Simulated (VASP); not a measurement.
Method: G0W0 on PBE orbitals, VASP's PBE PAW potentials (set 64) (plane waves; VASP 6.6.1).

VASP ran on this input.

**KPOINTS**
```
Automatic
0
gamma
6 6 6
```

INCAR:
```
ALGO=EVGW0
ENCUT=500
ENCUTGW=180
GGA=PE
ISMEAR=0
LASPH=.True.
LCHARG=.False.
LREAL=.False.
LSPECTRALGW=.True.
LWAVE=.True.
NBANDS=128
NBANDSGW=21
NELMGW=1
NOMEGA=64
PREC=Normal
SIGMA=0.01
SYSTEM=PbS
```

### POSCAR
```
PbS
2.970
  0.0000000000   1.0000000000   1.0000000000
  1.0000000000   0.0000000000   1.0000000000
  1.0000000000   1.0000000000   0.0000000000
Pb S
1 1
Cartesian
  0.0000000000   0.0000000000   0.0000000000
  1.0000000000   1.0000000000   1.0000000000
```

POTCAR, in this order: Pb_d_GW S_GW (PBE.64 set). Program: vasp_std. Read from the step before: W*.

The resulting files:

OUTCAR:
```
 ion  position               nearest neighbor table
   1  0.000  0.000  0.000-
   2  0.500  0.500  0.500-
  LATTYP: Found a face centered cubic cell.
 ALAT       =     5.9400000000
 Subroutine PRICEL returns:
 Original cell was already a primitive cell.
 Subroutine GETGRP returns: Found 48 space group operations
The static configuration has the point symmetry O_h .
The dynamic configuration has the point symmetry O_h .
 Subroutine INISYM returns: Found 48 space group operations
 Subroutine IBZKPT returns following result:
 Found     16 irreducible k-points:

 Following reciprocal coordinates:
            Coordinates               Weight
  0.000000  0.000000  0.000000      1.000000
  0.166667  0.000000  0.000000      8.000000
  0.333333  0.000000  0.000000      8.000000
  0.500000  0.000000  0.000000      4.000000
  0.166667  0.166667  0.000000      6.000000
  0.333333  0.166667  0.000000     24.000000
  0.500000  0.166667  0.000000     24.000000
 -0.333333  0.166667  0.000000     24.000000
 -0.166667  0.166667  0.000000     12.000000
  0.333333  0.333333  0.000000      6.000000
  0.500000  0.333333  0.000000     24.000000
 -0.333333  0.333333  0.000000     12.000000
  0.500000  0.500000  0.000000      3.000000
  0.500000  0.333333  0.166667     24.000000
 -0.333333  0.333333  0.166667     24.000000
 -0.333333  0.500000  0.166667     12.000000
 Subroutine IBZKPT_HF returns following result:
   k-points           NKPTS =     16   k-points in BZ     NKDIM =    216   number of bands    NBANDS=    128
   number of dos      NEDOS =    301   number of ions     NIONS =      2
   total plane-waves  NPLWV =  13824
   dimension x,y,z NGX =    24 NGY =   24 NGZ =   24
   dimension x,y,z NGXF=    48 NGYF=   48 NGZF=   48
   ions per type =               1   1
   PREC   = normal    normal or accurate (medium, high low for compatibility)
...
```

OSZICAR:
```
energies w=
    0.000    0.000    1.472    0.000    2.941    0.000    4.404    0.000
    5.859    0.000    7.302    0.000    8.731    0.000   10.146    0.000
   11.544    0.000   12.924    0.000   14.287    0.000   15.631    0.000
   16.958    0.000   18.268    0.000   19.561    0.000   20.839    0.000
   22.103    0.000   23.355    0.000   24.597    0.000   25.830    0.000
   27.056    0.000   28.278    0.000   29.499    0.000   30.720    0.000
   31.943    0.000   33.173    0.000   34.411    0.000   35.661    0.000
   36.925    0.000   38.208    0.000   39.513    0.000   40.844    0.000
   42.206    0.000   43.602    0.000   45.038    0.000   46.521    0.000
   48.055    0.000   49.649    0.000   51.310    0.000   53.047    0.000
   54.870    0.000   56.791    0.000   58.822    0.000   60.980    0.000
   63.282    0.000   65.750    0.000   68.407    0.000   71.282    0.000
   74.411    0.000   77.837    0.000   81.609    0.000   85.791    0.000
   90.462    0.000   95.720    0.000  101.692    0.000  108.539    0.000
  116.478    0.000  125.798    0.000  136.896    0.000  150.338    0.000
  166.950    0.000  187.993    0.000  215.490    0.000  252.903    0.000
NQ=   1    0.0000    0.0000    0.0000,
 performed        642000 updates of chi_q(r,r)
NQ=   2    0.1667    0.0000    0.0000,
 performed       1778000 updates of chi_q(r,r)
NQ=   3    0.3333    0.0000    0.0000,
 performed       2914000 updates of chi_q(r,r)
NQ=   4    0.5000    0.0000    0.0000,
 performed       3781000 updates of chi_q(r,r)
NQ=   5    0.1667    0.1667    0.0000,
 performed       4793000 updates of chi_q(r,r)
NQ=   6    0.3333    0.1667    0.0000,
 performed       6381000 updates of chi_q(r,r)
NQ=   7    0.5000    0.1667    0.0000,
 performed       7969000 updates of chi_q(r,r)
NQ=   8   -0.3333    0.1667    0.0000,
 performed       9557000 updates of chi_q(r,r)
NQ=   9   -0.1667    0.1667    0.0000,
 performed      10865000 updates of chi_q(r,r)
NQ=  10    0.3333    0.3333    0.0000,
 performed      11877000 updates of chi_q(r,r)
NQ=  11    0.5000    0.3333    0.0000,
 performed      13465000 updates of chi_q(r,r)
NQ=  12   -0.3333    0.3333    0.0000,
 performed      14773000 updates of chi_q(r,r)
NQ=  13    0.5000    0.5000    0.0000,
 performed      15576000 updates of chi_q(r,r)
NQ=  14    0.5000    0.3333    0.1667,
 performed      17174000 updates of chi_q(r,r)
NQ=  15   -0.3333    0.3333    0.1667,
 performed      18633000 updates of chi_q(r,r)
NQ=  16   -0.3333    0.5000    0.1667,
 performed      19941000 updates of chi_q(r,r)
 resolving degeneracies of screened two electron integrals
```

File OUTCAR:
```


 k-point   1 :       0.0000    0.0000    0.0000
  band No.  KS-energies  QP-energies   sigma(KS)   V_xc(KS)     V^pw_x(r,r')   Z            occupation Imag(sigma)

      1    -135.7102    -161.2056     -28.7099       5.4437     -36.1649       0.7465       2.0000       1.0351
      2     -13.0410     -21.3219     -20.5734      -9.8450     -25.2181       0.7719       2.0000       0.8971
      3     -13.0410     -21.3219     -20.5734      -9.8450     -25.2181       0.7719       2.0000       0.8971
      4     -13.0410     -21.3219     -20.5734      -9.8450     -25.2181       0.7719       2.0000       0.8971
      5     -13.0242     -21.3458     -20.6253      -9.8851     -25.3301       0.7748       2.0000       0.9222
      6     -13.0242     -21.3458     -20.6253      -9.8851     -25.3301       0.7748       2.0000       0.9222
      7      -9.8318     -10.9785     -13.8979     -12.3332     -20.2986       0.7328       2.0000       2.2935
      8      -2.3182      -3.7467     -14.4862     -12.6759     -16.4618       0.7891       2.0000       0.7333
      9       1.5772       0.8464     -13.4516     -12.4958     -15.5333       0.7646       2.0000       0.6041
     10       1.5772       0.8464     -13.4516     -12.4958     -15.5333       0.7646       2.0000       0.6041
     11       1.5772       0.8464     -13.4516     -12.4958     -15.5333       0.7646       2.0000       0.6041
     12       8.9322       9.0014     -10.2592     -10.3445      -6.0249       0.8112       0.0000      -0.7568
     13       8.9322       9.0014     -10.2592     -10.3445      -6.0249       0.8112       0.0000      -0.7568
     14       8.9322       9.0014     -10.2592     -10.3445      -6.0249       0.8112       0.0000      -0.7568
     15      10.4504      10.5605      -8.5632      -8.6984      -4.3331       0.8144       0.0000      -0.6389
     16      10.4504      10.5605      -8.5632      -8.6984      -4.3331       0.8144       0.0000      -0.6389
     17      10.4504      10.5605      -8.5632      -8.6984      -4.3331       0.8144       0.0000      -0.6389
     18      12.4029      12.5282      -6.3426      -6.4941      -1.7477       0.8279       0.0000      -0.7738
     19      12.7952      13.0641      -9.7479     -10.0771      -5.1696       0.8168       0.0000      -0.8071
     20      12.7952      13.0641      -9.7479     -10.0771      -5.1696       0.8168       0.0000      -0.8071
     21      13.0039      13.0056      -8.6010      -8.6031      -3.9360       0.8327       0.0000      -0.8241

 k-point   2 :       0.1667    0.0000    0.0000
  band No.  KS-energies  QP-energies   sigma(KS)   V_xc(KS)     V^pw_x(r,r')   Z            occupation Imag(sigma)

      1    -135.7100    -161.2762     -28.7099       5.4452     -36.1648       0.7485       2.0000       1.0350
      2     -13.0388     -21.3328     -20.5828      -9.8544     -25.2431       0.7731       2.0000       0.9058
      3     -13.0388     -21.3328     -20.5828      -9.8544     -25.2431       0.7731       2.0000       0.9058
      4     -13.0388     -21.3328     -20.5828      -9.8544     -25.2431       0.7731       2.0000       0.9058
      5     -13.0230     -21.3464     -20.6178      -9.8742     -25.3029       0.7747       2.0000       0.9153
      6     -13.0230     -21.3464     -20.6178      -9.8742     -25.3029       0.7747       2.0000       0.9153
      7      -9.6001     -10.7122     -13.9836     -12.4578     -20.3544       0.7288       2.0000       2.2563
      8      -3.0567      -4.5252     -14.1954     -12.3252     -16.6585       0.7852       2.0000       0.8826
      9       1.6510       0.9019     -13.4677     -12.4891     -15.4889       0.7655       2.0000       0.5853
     10       1.6510       0.9019     -13.4677     -12.4891     -15.4889       0.7655       2.0000       0.5853
     11       2.1192       1.3594     -13.4819     -12.4990     -14.9840       0.7730       2.0000       0.4870
     12       7.1440       7.1519      -9.8508      -9.8606      -6.1087       0.8091       0.0000      -0.5462
     13       7.7442       7.7607     -10.0479     -10.0683      -6.2463       0.8102       0.0000      -0.5914
     14       7.7442       7.7607     -10.0479     -10.0683      -6.2463       0.8102       0.0000      -0.5914
     15      10.4084      10.4466      -8.1042      -8.1508      -3.8044       0.8189       0.0000      -0.6753
     16      11.0494      11.2178      -8.6843      -8.8911      -4.3287       0.8143       0.0000      -0.6859
     17      11.0494      11.2178      -8.6843      -8.8911      -4.3287       0.8143       0.0000      -0.6859
     18      14.2255      14.4408      -7.3811      -7.6414      -2.5857       0.8271       0.0000      -0.8959
     19      14.3946      14.7879      -9.8522     -10.3323      -4.9006       0.8194       0.0000      -1.0171
     20      14.3946      14.7879      -9.8522     -10.3323      -4.9006       0.8194       0.0000      -1.0171
     21      15.0336      15.2534      -8.7463      -9.0097      -3.8243       0.8345       0.0000      -1.0442

 k-point   3 :       0.3333    0.0000    0.0000
  band No.  KS-energies  QP-energies   sigma(KS)   V_xc(KS)     V^pw_x(r,r')   Z            occupation Imag(sigma)

      1    -135.7099    -161.3617     -28.7100       5.4455     -36.1648       0.7510       2.0000       1.0350
      2     -13.0507     -21.3389     -20.5854      -9.8745     -25.2853       0.7738       2.0000       0.9340
      3     -13.0507     -21.3389     -20.5854      -9.8745     -25.2853       0.7738       2.0000       0.9340
      4     -13.0382     -21.3273     -20.5686      -9.8439     -25.2158       0.7729       2.0000       0.9018
      5     -13.0032     -21.3466     -20.6346      -9.8660     -25.2942       0.7748       2.0000       0.9019
      6     -13.0032     -21.3466     -20.6346      -9.8660     -25.2942       0.7748       2.0000       0.9019
      7      -9.0130     -10.0155     -14.2576     -12.8711     -20.6101       0.7230       2.0000       2.1752
      8      -4.3846      -6.0392     -13.7076     -11.6108     -16.7060       0.7891       2.0000       1.1022
      9       1.8410       1.0566     -13.5594     -12.5344     -15.4664       0.7653       2.0000       0.5473
     10       1.8410       1.0566     -13.5594     -12.5344     -15.4664       0.7653       2.0000       0.5473
     11       3.0005       2.2488     -13.1339     -12.1772     -13.7352       0.7858       2.0000       0.3137
     12       5.2072       5.1009     -10.1401     -10.0084      -7.1244       0.8076       0.0000      -0.3662
     13       6.2928       6.2454      -9.8700      -9.8116      -6.5482       0.8120       0.0000      -0.4526
     14       6.2928       6.2454      -9.8700      -9.8116      -6.5482       0.8120       0.0000      -0.4526
     15      11.1001      11.1828      -8.1088      -8.2100      -3.6342       0.8177       0.0000      -0.7426
     16      12.4319      12.7981      -8.8469      -9.2977      -4.2146       0.8126       0.0000      -0.7802
     17      12.4319      12.7981      -8.8469      -9.2977      -4.2146       0.8126       0.0000      -0.7802
     18      15.9364      16.3689      -8.9112      -9.4333      -3.7877       0.8284       0.0000      -1.1592
     19      17.2115      17.8317      -9.7715     -10.5214      -4.3872       0.8270       0.0000      -1.2971
     20      17.2115      17.8317      -9.7715     -10.5214      -4.3872       0.8270       0.0000      -1.2971
     21      17.8286      18.4068      -8.0192      -8.7210      -2.7847       0.8238       0.0000      -1.1500

 k-point   4 :       0.5000    0.0000    0.0000
  band No.  KS-energies  QP-energies   sigma(KS)   V_xc(KS)     V^pw_x(r,r')   Z            occupation Imag(sigma)

      1    -135.7100    -161.2179     -28.7100       5.4446     -36.1649       0.7468       2.0000       1.0350
      2     -13.0580     -21.3425     -20.5781      -9.8766     -25.2852       0.7741       2.0000       0.9420
      3     -13.0580     -21.3425     -20.5781      -9.8766     -25.2852       0.7741       2.0000       0.9420
      4     -13.0378     -21.3246     -20.5657      -9.8435     -25.2141       0.7729       2.0000       0.9040
      5     -12.9921     -21.3512     -20.6489      -9.8675     -25.3050       0.7753       2.0000       0.8995
      6     -12.9921     -21.3512     -20.6489      -9.8675     -25.3050       0.7753       2.0000       0.8995
      7      -8.6017      -9.4781     -14.5319     -13.3057     -20.9593       0.7147       2.0000       2.1314
      8      -5.0967      -6.9356     -13.3622     -11.0542     -16.4661       0.7967       2.0000       1.1961
      9       1.9679       1.1612     -13.6657     -12.6125     -15.5370       0.7659       2.0000       0.5318
     10       1.9679       1.1612     -13.6657     -12.6125     -15.5370       0.7659       2.0000       0.5318
     11       3.7264       2.9113     -13.9467     -12.9068     -14.4647       0.7839       2.0000       0.3015
     12       4.1059       4.0241      -9.2643      -9.1637      -6.2907       0.8133       0.0000      -0.3541
     13       5.7007       5.6330      -9.7387      -9.6556      -6.5812       0.8149       0.0000      -0.4104
     14       5.7007       5.6330      -9.7387      -9.6556      -6.5812       0.8149       0.0000      -0.4104
     15      12.3937      12.4794      -8.2141      -8.3192      -3.4144       0.8151       0.0000      -0.9004
     16      13.7710      14.4721      -9.1763     -10.0436      -4.2924       0.8084       0.0000      -0.8572
     17      13.7710      14.4721      -9.1763     -10.0436      -4.2924       0.8084       0.0000      -0.8572
     18      14.2160      14.7342      -8.9723      -9.6052      -4.1189       0.8189       0.0000      -0.9267
     19      16.2635      16.3549      -8.3237      -8.4336      -3.1671       0.8318       0.0000      -1.1717
     20      16.2635      16.3549      -8.3237      -8.4336      -3.1671       0.8318       0.0000      -1.1717
     21      19.3819      20.4225     -10.1738     -11.4445      -4.4301       0.8189       0.0000      -1.4759

 k-point   5 :       0.1667    0.1667    0.0000
  band No.  KS-energies  QP-energies   sigma(KS)   V_xc(KS)     V^pw_x(r,r')   Z            occupation Imag(sigma)

      1    -135.7100    -161.3275     -28.7099       5.4453     -36.1648       0.7500       2.0000       1.0350
      2     -13.0475     -21.3188     -20.5724      -9.8687     -25.2600       0.7728       2.0000       0.9225
      3     -13.0475     -21.3188     -20.5724      -9.8687     -25.2600       0.7728       2.0000       0.9225
      4     -13.0264     -21.3359     -20.5933      -9.8487     -25.2365       0.7734       2.0000       0.8957
      5     -13.0264     -21.3359     -20.5933      -9.8487     -25.2365       0.7734       2.0000       0.8957
...
```
(Selected blocks of OUTCAR.)

The mesh is coarse and the basis finite, so the quasiparticle values are not converged. VASP warned that its frequency grid is unfit for quasiparticle energies.

The compound is PbS in the rock salt structure. The cell was not relaxed at this level. Spin–orbit coupling was left out; in PbS it splits the Pb levels and narrows the gap strongly, so the gap here is not one to set against measurement. The very large downward shifts of the deep Pb levels (bands 1 to 6) should not be taken as physical.
